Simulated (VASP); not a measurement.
A 63-atom supercell of SiC (zinc blende) holds B on the C site with a neighbouring Si vacancy in charge state -1. It is relaxed twice: without spin polarisation (zero moment, with levels at the Fermi energy partly filled, so not a true open-shell singlet), and with spin polarisation and the total moment held at 2 μB. Computed with PBE GGA, VASP's PBE PAW potentials (set 64) (plane waves; VASP). Settings: PREC = Normal, LREAL = Auto, ISYM = 0, NELECT = 252.0, EDIFF = 1E-5, 400 eV cut-off, 1×1×1 Γ-centred mesh, Gaussian smearing of 0.050 eV, potentials Si C B.

The cell is charged, with a uniform compensating background. The supercell is sampled at Γ alone, which is coarse: total energies, pressure and levels can be off, energies of defects by several tenths of an eV.

**Question.** Which spin state lies lower, and by how much?

**Answer.** The state with 2 μB lies lower, by 0.41 eV.

The cell is a supercell with a defect, built from SiC (zinc blende).
